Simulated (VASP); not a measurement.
Data:

```
MoP
1.0
    3.23374     0.00000     0.00000
   -1.61687     2.80050     0.00000
    0.00000     0.00000     3.18070
Mo P
1 1
Cartesian
  0.00000   0.00000   0.00000
  0.00000   1.86700   1.59035
```

The numbers are results of r2SCAN meta-GGA, VASP's PBE PAW potentials (set 64) (plane waves; VASP), not measurements. Settings: 400 eV cut-off, 15×15×13 Γ-centred mesh, tetrahedra with Blöchl corrections, potentials Mo_sv P.

**Question.** Give the energies of bands 6 to 12 at the high-symmetry points, in eV from the Fermi level.

**Answer.** 
| band | Γ | M | K | A | L | H |
|---|---|---|---|---|---|---|
| 6 | -4.22 | -7.54 | -6.84 | -8.22 | -6.45 | -7.17 |
| 7 | -3.50 | -4.11 | -5.43 | -2.94 | -5.49 | -6.01 |
| 8 | -3.50 | -3.78 | -3.94 | -2.94 | -4.71 | -3.42 |
| 9 | -0.72 | -1.43 | -1.53 | -1.71 | -1.08 | -1.32 |
| 10 | 0.29 | -0.43 | -0.09 | -1.71 | 1.53 | 1.79 |
| 11 | 0.29 | 1.84 | 0.77 | 1.63 | 2.13 | 3.52 |
| 12 | 4.36 | 2.54 | 0.99 | 3.09 | 3.83 | 4.43 |

It has no gap at this level: it comes out as a metal or semimetal.

The structure comes from a computed database's MoP entry (P-6m2); how it stands against other phases isn't given here. It was relaxed first. The electron count is odd and the run is not spin-polarised, which forces a metal.
